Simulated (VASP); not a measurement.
Level of theory: PBE GGA, VASP's PBE PAW potentials (set 64) (plane waves; VASP 6.6.1).

A VASP calculation is set up with these files.

File POSCAR:
```
RuS2
5.630610
  1.0000000000   0.0000000000   0.0000000000
  0.0000000000   1.0000000000   0.0000000000
  0.0000000000   0.0000000000   1.0000000000
Ru S
4 8
Direct
  0.0006150000   0.4956570000   0.5105090000
  0.4964970000   0.4996150000   0.0089830000
  0.5127790000   0.0037400000   0.5056200000
  0.0030200000   0.0030870000  -0.0071060000
  0.3834020000   0.1055280000   0.8820470000
  0.6252680000   0.8853540000   0.1061940000
  0.1041980000   0.8920530000   0.3794920000
  0.8753270000   0.1094310000   0.6109980000
  0.8872140000   0.3898460000   0.1104000000
  0.1011250000   0.6144130000   0.8928000000
  0.6157430000   0.6130310000   0.6187830000
  0.3948110000   0.3882440000   0.3812790000
```

INCAR:
```
! general
SYSTEM   =  RuS2
PREC     =  Accurate
ENCUT    =  300
LREAL    =  .False.
LASPH    =  .True.

! electronic loop
EDIFF    =  1E-6
NELM     =  100
ALGO     =  Normal
LMAXMIX  =  4

! smearing
ISMEAR   =  0
SIGMA    =  0.05

! functional
GGA      =  PE

! ions
ISIF     =  2

! output
LWAVE    =  .False.
LCHARG   =  .False.
```

### KPOINTS
```
Automatic mesh
0
Gamma
3 3 3
0 0 0
```

POTCAR, in this order: Ru_pv S (PBE.64 set). Program: vasp_std.

The resulting files:

OSZICAR:
```
       N       E                     dE             d eps       ncg     rms          rms(c)
DAV:   1     0.712401039496E+03    0.71240E+03   -0.42809E+04  2040   0.108E+03
DAV:   2    -0.262551262928E+02   -0.73866E+03   -0.71625E+03  1990   0.340E+02
DAV:   3    -0.765944022839E+02   -0.50339E+02   -0.49497E+02  2104   0.817E+01
DAV:   4    -0.779815355954E+02   -0.13871E+01   -0.13774E+01  2176   0.136E+01
DAV:   5    -0.780146036003E+02   -0.33068E-01   -0.33043E-01  2142   0.203E+00    0.392E+01
DAV:   6    -0.768795706333E+02    0.11350E+01   -0.13964E+01  2026   0.189E+01    0.170E+01
DAV:   7    -0.764911841058E+02    0.38839E+00   -0.70075E+00  1988   0.143E+01    0.139E+01
DAV:   8    -0.761613970537E+02    0.32979E+00   -0.13103E+00  1880   0.646E+00    0.936E-01
DAV:   9    -0.761581841915E+02    0.32129E-02   -0.12780E-01  2170   0.164E+00    0.527E-01
DAV:  10    -0.761570659429E+02    0.11182E-02   -0.14977E-02  2140   0.744E-01    0.310E-01
DAV:  11    -0.761571578863E+02   -0.91943E-04   -0.30292E-03  2016   0.300E-01    0.135E-01
DAV:  12    -0.761572331115E+02   -0.75225E-04   -0.47731E-04  2080   0.106E-01    0.395E-02
DAV:  13    -0.761572494593E+02   -0.16348E-04   -0.73803E-05  2096   0.483E-02    0.293E-02
DAV:  14    -0.761572528941E+02   -0.34348E-05   -0.20192E-05  2080   0.288E-02    0.169E-02
DAV:  15    -0.761572545072E+02   -0.16131E-05   -0.61217E-06  1882   0.133E-02    0.592E-03
DAV:  16    -0.761572543884E+02    0.11876E-06   -0.50347E-07  1120   0.337E-03
   1 F= -.76157254E+02 E0= -.76157254E+02  d E =-.353994E-20
```

**OUTCAR**
```
------------------------ aborting loop because EDIFF is reached ----------------------------------------
  FORCE on cell =-STRESS in cart. coord.  units (eV):
  Direction    XX          YY          ZZ          XY          YZ          ZX
  --------------------------------------------------------------------------------------
  Total        2.8450056      1.0017013      2.3732562      0.7950507     -0.5186963     -0.3421173
  in kB       25.5345001      8.9904721     21.3004544      7.1357409     -4.6554046     -3.0705718
  external PRESSURE =      18.6084755 kB  Pullay stress =       0.0000000 kB
  volume of cell :      178.51
      direct lattice vectors                 reciprocal lattice vectors
     5.630610000  0.000000000  0.000000000     0.177600651  0.000000000  0.000000000
     0.000000000  5.630610000  0.000000000     0.000000000  0.177600651  0.000000000
     0.000000000  0.000000000  5.630610000     0.000000000  0.000000000  0.177600651
 POSITION                                       TOTAL-FORCE (eV/Angst)
 -----------------------------------------------------------------------------------
      0.00346      2.79085      2.87448        -0.332275      0.439622     -1.144540
      2.79558      2.81314      0.05058         0.409083     -0.122675     -1.038626
      2.88726      0.02106      2.84695        -1.552544     -0.478478     -1.001238
      0.01700      0.01738      5.59060        -0.585146     -0.555804      0.089870
      2.15879      0.59419      4.96646         0.554700      0.763690      0.345166
      3.52064      4.98508      0.59794        -1.015388      0.156077      0.693493
      0.58670      5.02280      2.13677         0.880745     -0.401570      0.745550
      4.92862      0.61616      3.44029         1.450297      0.643078      0.200286
      4.99556      2.19507      0.62162        -0.212325     -0.193085      0.642052
      0.56940      3.45952      5.02701         1.047348     -0.138038     -0.388693
      3.46701      3.45174      3.48413        -0.103375     -0.040424     -0.166376
      2.22303      2.18605      2.14683        -0.541122     -0.072392      1.023056
 -----------------------------------------------------------------------------------
    total drift:                                0.000208     -0.000455      0.000088
  FREE ENERGIE OF THE ION-ELECTRON SYSTEM (eV)
  ---------------------------------------------------
  free  energy   TOTEN  =       -76.1572543884 eV

  energy  without entropy=      -76.1572543884  energy(sigma->0) =      -76.15725439
```
(Selected blocks of OUTCAR.)

At this cut-off the stress carries a Pulay error, which pulls relaxed volumes low.

The structure comes from a computed database's RuS2 entry; how it stands against other phases isn't given here. The cell was not relaxed at this level, atoms are displaced from their ideal sites.
